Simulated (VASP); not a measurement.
These are HSE06 screened hybrid, VASP's PBE PAW potentials (set 64) (plane waves; VASP 6.6.1) values and carry that method's errors.

The input files of a VASP run:

File KPOINTS:
```
Automatic mesh
0
Gamma
1 1 1
0 0 0
```

**INCAR**
```
SYSTEM  =  Al32O47
PREC  =  Normal; ENCUT  =  400; LREAL  =  Auto
LASPH  =  .TRUE.; ISYM  =  0
EDIFF  =  1E-5; NELM  =  50; NELMIN  =  4
ALGO  =  Normal
ISMEAR  =  0; SIGMA  =  0.05
GGA  =  PE; LHFCALC  =  .TRUE.; AEXX  =  0.25
HFSCREEN  =  0.2; PRECFOCK  =  Fast
ISIF  =  0
LWAVE  =  .FALSE.; LCHARG  =  .FALSE.
```

### POSCAR
```
Al32O47
1
    4.8050300000     2.7741860000     8.7441660000
   -4.8050300000     2.7741860000     8.7441660000
    0.0000000000    -5.5483700000     8.7441660000
Al O
32 47
Direct
  0.0735502725   0.0743923507   0.0739624980
  0.4272832769   0.4202345471   0.4363518081
  0.1766123532   0.1781964078   0.1738154619
  0.3241415326   0.3251328092   0.3240511146
  0.0741817713   0.0743577420   0.5733988828
  0.4247888204   0.4257425706   0.9260640695
  0.1756071967   0.1761918287   0.6765202744
  0.3298069362   0.3227220656   0.8135710198
  0.0742577336   0.5735035576   0.0736833607
  0.4255034008   0.9266737316   0.4262114470
  0.1763265542   0.6758295936   0.1763488862
  0.3233374307   0.8245761120   0.3239422586
  0.0736538782   0.5741574268   0.5738759533
  0.4252879332   0.9264971486   0.9264115168
  0.1757892985   0.6762444901   0.6762317861
  0.3235806378   0.8235335299   0.8244258269
  0.5736012459   0.0737508404   0.0746283742
  0.9264388764   0.4263209207   0.4258091824
  0.6760911721   0.1763228824   0.1755827437
  0.8235196428   0.3246808113   0.3238149110
  0.5748295442   0.0723788525   0.5733335894
  0.9254365342   0.4265542272   0.9262449787
  0.6778703575   0.1749542490   0.6767339963
  0.8232827918   0.3244230264   0.8239784112
  0.5717361652   0.5733622561   0.0763660126
  0.9262261954   0.9260103639   0.4258075772
  0.6754517270   0.6764708244   0.1763196258
  0.8238796091   0.8236419571   0.3239360399
  0.5736693161   0.5743475686   0.5737298647
  0.9263271508   0.9260933207   0.9262455882
  0.6755018365   0.6757651438   0.6769069721
  0.8241566120   0.8235166479   0.8243826409
  0.4722152986   0.2777564119   0.1250666211
  0.0276329315   0.2220004063   0.3748872438
  0.1249251100   0.4716396193   0.2785725421
  0.3746228394   0.0288132370   0.2215138366
  0.2779254787   0.1256482423   0.4716300059
  0.2222496266   0.3757244817   0.0271800590
  0.0276976914   0.2220358057   0.8752475575
  0.1243687347   0.4725700450   0.7776782005
  0.3750246636   0.0299856625   0.7213012630
  0.2786134430   0.1255565987   0.9705141522
  0.2210115796   0.3745905022   0.5297916525
  0.4710128259   0.7786930560   0.1253008742
  0.0279669323   0.7218370255   0.3751047614
  0.1244287540   0.9725287286   0.2780222422
  0.3741565989   0.5277518685   0.2229217055
  0.2773855735   0.6254930515   0.4724178024
  0.2213361563   0.8753757113   0.0281982662
  0.4712715068   0.7789877207   0.6251875864
  0.0281477448   0.7219758857   0.8749862443
  0.1250891669   0.9720196469   0.7784023840
  0.3753720977   0.5289693022   0.7202082616
  0.2781312101   0.6250707822   0.9715418048
  0.2214562807   0.8753597078   0.5284836024
  0.9712482460   0.2788906207   0.1249529398
  0.5277289344   0.2211397530   0.3761273782
  0.6244195946   0.4713575611   0.2796421441
  0.8744413737   0.0287308690   0.2221490608
  0.7755916121   0.1265264691   0.4729647384
  0.7210481410   0.3753289594   0.0286921602
  0.9709159800   0.2785864345   0.6250804040
  0.5289210130   0.2221895588   0.8739444318
  0.6242369247   0.4719923976   0.7785832525
  0.8755336988   0.0280017342   0.7217141317
  0.7783956920   0.1250080924   0.9716407875
  0.7199380498   0.3748860385   0.5289132778
  0.9715543128   0.7783885468   0.1250991366
  0.5280011482   0.7222422990   0.3749494941
  0.6249060383   0.9716443352   0.2785679293
  0.8746803584   0.5285663929   0.2219691450
  0.7779454199   0.6249375016   0.4718174056
  0.7212830213   0.8753651923   0.0281237773
  0.9707401887   0.7792247381   0.6250125294
  0.5278344163   0.7222930664   0.8753957003
  0.6235444886   0.9743781143   0.7771021836
  0.8744620151   0.5286281345   0.7217240888
  0.7773272267   0.6254435044   0.9722518354
  0.7218000567   0.8745173822   0.5285417250
```

POTCAR, in this order: Al O (PBE.64 set). Program: vasp_gam. Read from the step before: WAVECAR.

The resulting files:

### OUTCAR
```
 ion  position               nearest neighbor table
   1  0.074  0.074  0.074-  39 1.87  49 1.87  59 1.87  46 1.99  56 1.99  42 2.00   3 2.68  14 2.81
                            26 2.82  22 2.82   7 3.25  19 3.25  11 3.25
   2  0.427  0.420  0.436-  48 1.89  58 1.89  43 2.00  57 2.00  47 2.08   4 2.72  21 2.78  13 2.82
                            25 2.88   8 3.08  20 3.23  12 3.28
   3  0.177  0.178  0.174-  38 1.86  36 1.87  34 1.88  42 1.99  56 1.99  46 2.01   1 2.68  20 2.83
                            12 2.83   8 2.88   9 3.23  17 3.24   5 3.26
   4  0.324  0.325  0.324-  35 1.87  37 1.88  33 1.88  47 1.97  57 1.99  43 1.99   2 2.72  11 2.81
                            19 2.82   7 2.82  18 3.25  10 3.26   6 3.26
   5  0.074  0.074  0.573-  55 1.87  34 1.87  65 1.87  37 1.99  62 1.99  52 2.00   7 2.68  10 2.81
                            18 2.82  30 2.82  23 3.24  15 3.25   3 3.26
   6  0.425  0.426  0.926-  54 1.87  64 1.88  33 1.88  38 1.97  63 1.99  53 1.99   8 2.72   9 2.81
                            17 2.82  29 2.82  16 3.25  24 3.26   4 3.26
   7  0.176  0.176  0.677-  43 1.87  39 1.87  41 1.87  52 1.99  37 1.99  62 2.00   5 2.68  24 2.82
                            16 2.82   4 2.82   1 3.25  13 3.25  21 3.26
   8  0.330  0.323  0.814-  40 1.89  42 1.89  53 2.00  63 2.00  38 2.08   6 2.72  23 2.78  15 2.82
                             3 2.88   2 3.08  14 3.23  22 3.28
   9  0.074  0.574  0.074-  38 1.87  51 1.87  71 1.87  54 1.99  35 1.99  68 2.00  11 2.68   6 2.81
                            18 2.82  30 2.82   3 3.23  15 3.25  27 3.26
  10  0.426  0.927  0.426-  37 1.87  50 1.87  70 1.87  55 1.99  69 1.99  36 1.99  12 2.68   5 2.81
                            17 2.81  29 2.82  16 3.25  28 3.25   4 3.26
  11  0.176  0.676  0.176-  47 1.87  45 1.87  49 1.87  35 1.99  54 1.99  68 2.00   9 2.68   4 2.81
                            16 2.82  28 2.82  25 3.23  13 3.25   1 3.25
  12  0.323  0.825  0.324-  44 1.87  46 1.87  48 1.87  36 1.99  55 1.99  69 1.99  10 2.68  27 2.82
                            15 2.82   3 2.83  26 3.25  14 3.25   2 3.28
  13  0.074  0.574  0.574-  43 1.87  45 1.87  77 1.87  40 1.99  48 1.99  74 2.00  15 2.68  26 2.82
                            22 2.82   2 2.82  11 3.25   7 3.25  31 3.25
  14  0.425  0.926  0.926-  42 1.87  44 1.87  76 1.88  75 1.99  49 1.99  41 1.99  16 2.68   1 2.81
                            21 2.82  25 2.83   8 3.23  12 3.25  32 3.26
  15  0.176  0.676  0.676-  53 1.87  51 1.87  55 1.87  48 1.99  40 1.99  74 2.00  13 2.68  32 2.81
                            12 2.82   8 2.82   9 3.25  29 3.25   5 3.25
  16  0.324  0.824  0.824-  54 1.87  50 1.87  52 1.87  49 1.99  75 1.99  41 2.01  14 2.68  11 2.82
                            31 2.82   7 2.82  30 3.24  10 3.25   6 3.25
  17  0.574  0.074  0.075-  36 1.87  73 1.87  63 1.88  33 1.99  70 1.99  66 1.99  19 2.68  10 2.81
                             6 2.82  30 2.82   3 3.24  27 3.25  23 3.25
  18  0.926  0.426  0.426-  35 1.87  62 1.87  72 1.87  71 1.99  34 1.99  67 2.01  20 2.68   5 2.82
                             9 2.82  29 2.82  28 3.24  24 3.25   4 3.25
  19  0.676  0.176  0.176-  61 1.87  59 1.87  57 1.88  33 1.99  66 1.99  70 1.99  17 2.68  24 2.81
                             4 2.82  28 2.82  25 3.24  21 3.25   1 3.25
  20  0.824  0.325  0.324-  58 1.87  56 1.87  60 1.88  34 1.99  71 1.99  67 1.99  18 2.68  27 2.82
...
```

**OSZICAR**
```
       N       E                     dE             d eps       ncg     rms          rms(c)
DAV:   1    -0.710298440341E+03   -0.71030E+03   -0.17614E+01   536   0.887E+00    0.371E+01
DAV:   2    -0.710434707906E+03   -0.13627E+00   -0.53561E-01   552   0.163E+00    0.287E+01
DAV:   3    -0.710406453784E+03    0.28254E-01   -0.30793E-02   528   0.365E-01    0.185E+01
DAV:   4    -0.710397941862E+03    0.85119E-02   -0.55657E-03   528   0.154E-01    0.112E+01
DAV:   5    -0.710394963204E+03    0.29787E-02   -0.93789E-04   520   0.783E-02    0.666E+00
DAV:   6    -0.710393933993E+03    0.10292E-02   -0.35928E-04   528   0.528E-02    0.391E+00
DAV:   7    -0.710393597853E+03    0.33614E-03   -0.12020E-04   528   0.299E-02    0.227E+00
DAV:   8    -0.710393488663E+03    0.10919E-03   -0.39638E-05   424   0.165E-02    0.131E+00
DAV:   9    -0.710393455181E+03    0.33482E-04   -0.15609E-05   336   0.108E-02    0.768E-01
DAV:  10    -0.710393445309E+03    0.98715E-05   -0.65113E-06   280   0.662E-03
   1 F= -.71039345E+03 E0= -.71039345E+03  d E =-.110494E-11
```

### OUTCAR
```
------------------------ aborting loop because EDIFF is reached ----------------------------------------
  volume of cell :      699.36
      direct lattice vectors                 reciprocal lattice vectors
     4.805030000  2.774186000  8.744166000     0.104057623  0.060077697  0.038120650
    -4.805030000  2.774186000  8.744166000    -0.104057623  0.060077697  0.038120650
     0.000000000 -5.548370000  8.744166000     0.000000000 -0.120155395  0.038120664
 POSITION                                       TOTAL-FORCE (eV/Angst)
 -----------------------------------------------------------------------------------
     -0.00405      0.00005      1.94038        -0.013332      0.007474      0.027685
      0.03387     -0.06987     11.22637        -0.103983      0.122698     -0.112678
     -0.00761      0.01991      4.62238        -0.007919      0.016356     -0.038561
     -0.00476      0.00325      8.51092        -0.002904      0.008920      0.052295
     -0.00085     -2.76935      6.31275        -0.003458      0.010136      0.031708
     -0.00458     -2.77861     15.53485         0.004094     -0.008443     -0.042147
     -0.00281     -2.77763      8.99179        -0.001707      0.012123     -0.011032
      0.03404     -2.70376     12.81982        -0.097221     -0.129043      0.107724
     -2.39889      1.38819      6.30843         0.006912     -0.002921      0.030730
     -2.40814      1.38641     15.55052         0.013821     -0.003789     -0.014752
     -2.40013      1.38559      8.99342         0.022964     -0.014504     -0.023487
     -2.40847      1.38717     12.87015         0.008635     -0.007288      0.015178
     -2.40493     -1.38693     10.68264         0.015844     -0.004374      0.038032
     -2.40833     -1.38997     19.92093         0.007976      0.005068     -0.041942
     -2.40470     -1.38828     13.36341         0.014290      0.013306     -0.043808
     -2.40229     -1.39191     17.23947         0.008222      0.003627      0.036110
      2.40180      1.38181      6.31312        -0.009026      0.022805      0.038897
      2.40308      1.39026     15.55210        -0.003380      0.003220     -0.029670
      2.40140      1.39056      8.98897        -0.010565     -0.005267     -0.027282
      2.39694      1.38868     12.87155        -0.003866      0.007232      0.030082
      2.41429     -1.38559     10.67262         0.116211     -0.017406     -0.065126
      2.39714     -1.38848     19.92127        -0.000399     -0.006537     -0.025018
      2.41653     -1.38888     13.37471         0.099288     -0.001278      0.061877
      2.39704     -1.38779     17.24073         0.002668     -0.006826      0.025084
     -0.00781      2.75301     10.68069        -0.000439     -0.021933      0.030294
      0.00104      2.77591     19.91960         0.009407     -0.007139     -0.038319
     -0.00490      2.77220     13.36320         0.010714     -0.006036     -0.037685
      0.00114      2.77321     17.23875        -0.004785     -0.008156      0.030912
     -0.00326      0.00155     15.05524         0.007174     -0.000804      0.022324
      0.00112     -0.00019     24.29712        -0.003463     -0.001232     -0.024621
     -0.00127     -0.00706     17.73469        -0.010100      0.005467     -0.032413
      0.00308     -0.00303     21.61607        -0.006138     -0.000118      0.021059
      0.93438      1.38665      7.65148         0.046245     -0.002308     -0.009455
     -0.93394     -1.38748      5.46091        -0.044746      0.009892      0.014746
     -1.66597      0.10936      7.65235        -0.037863      0.040163     -0.000190
      1.66163     -0.10983      5.46467         0.020452     -0.033357     -0.000940
      0.73170     -1.49719      7.65293        -0.017655     -0.043529     -0.000877
     -0.73745      1.50809      5.46645         0.006169      0.028801      0.030636
     -0.93380     -4.16339      9.83702        -0.040493     -0.007701     -0.008585
     -1.67312     -2.65883     12.01988        -0.031236      0.038657     -0.000216
      1.65792     -2.87847      9.84866         0.035250     -0.043831     -0.013547
      0.73544     -4.26353     12.02047        -0.016792     -0.041466     -0.007714
     -0.73795     -1.28717      9.84063         0.012202      0.025664     -0.023183
     -1.47841      2.77170     12.02329         0.041130      0.004691      0.007753
     -3.33407     -0.00112      9.83639        -0.055039      0.004338      0.000652
     -4.07515      1.50059     12.02305        -0.020475      0.049009     -0.001645
     -0.73803      1.26521      9.83570         0.004014     -0.022437     -0.028376
     -1.67267     -0.11640     12.02582        -0.041621     -0.032055      0.019226
     -3.14268      2.88603      9.83640         0.020435      0.033873     -0.003702
     -1.47859     -0.00032     16.39922         0.046820     -0.001228      0.000275
     -3.33387     -2.77376     14.21023        -0.051085     -0.005084     -0.004248
     -4.06953     -1.27528     16.39978        -0.021474      0.038155     -0.007104
     -0.73804     -1.48717     14.20533         0.012140     -0.047557      0.020567
     -1.66706     -2.88482     16.39307        -0.030236     -0.034569      0.005673
     -3.14203      0.11055     14.21189         0.009198      0.045591     -0.003802
      3.32680      2.77483     12.02403         0.045780     -0.000817     -0.005655
      1.47317     -0.00939      9.83715        -0.031299     -0.017320      0.017624
      0.73547      1.48833     12.02689        -0.015588      0.039096      0.010424
      4.06366      1.27300      9.84000         0.029585     -0.037277      0.007550
      3.11878     -0.12154     12.02395         0.002299     -0.042195     -0.004414
      1.66119      2.88236      9.83779         0.029224      0.036655      0.004132
      3.32666     -0.00183     16.39166         0.045713      0.003269      0.001598
      1.47385     -2.76525     14.20975        -0.030158      0.013415     -0.017881
      0.73154     -1.27872     16.39367        -0.015687      0.049529      0.000008
      4.07242     -1.49776     14.21145         0.013499     -0.038360     -0.003465
      3.13955     -2.88481     16.39570        -0.018216     -0.041404     -0.006112
      1.65799      0.10264     14.19823         0.037692      0.049843      0.022680
      0.92817      4.16057     16.39568         0.037798      0.002797     -0.002635
     -0.93333      1.38805     14.21096        -0.047613      0.008459      0.003608
     -1.66609      2.88353     16.39635        -0.015508      0.040283     -0.010669
      1.66309      2.66130     14.21116         0.008584     -0.039183     -0.003893
      0.73521      1.27404     16.39269        -0.011991     -0.044751     -0.011656
     -0.74037      4.27336     14.20728         0.019914      0.046985     -0.003055
      0.92024      1.38693     20.76720         0.033495     -0.008035      0.009522
     -0.93438     -1.38893     18.58593        -0.049286     -0.004145     -0.011461
     -1.68577      0.12128     20.76761         0.003961      0.031587      0.008212
      1.66174     -0.11196     18.57973         0.022250     -0.048792     -0.001625
      0.72981     -1.50287     20.76759        -0.020222     -0.031006      0.013630
     -0.73381      1.49594     18.58012         0.014899      0.042317      0.006140
 -----------------------------------------------------------------------------------
    total drift:                               -0.012049     -0.009284      0.002392
  FREE ENERGIE OF THE ION-ELECTRON SYSTEM (eV)
  ---------------------------------------------------
  free  energy   TOTEN  =      -710.3934453093 eV

  energy  without entropy=     -710.3934453093  energy(sigma->0) =     -710.39344531

  exchange ACFDT corr.  =         0.00000000  see jH, gK, PRB 81, 115126
```
(Selected blocks of OUTCAR.)

The supercell is sampled at Γ alone, which is coarse: total energies, pressure and levels can be off, energies of defects by several tenths of an eV.

The cell is a supercell of corundum (α-Al2O3) with one neutral oxygen vacancy. The cell's shape comes from a PBE relaxation. The run is not spin-polarised, so no state with unpaired spins was tried.
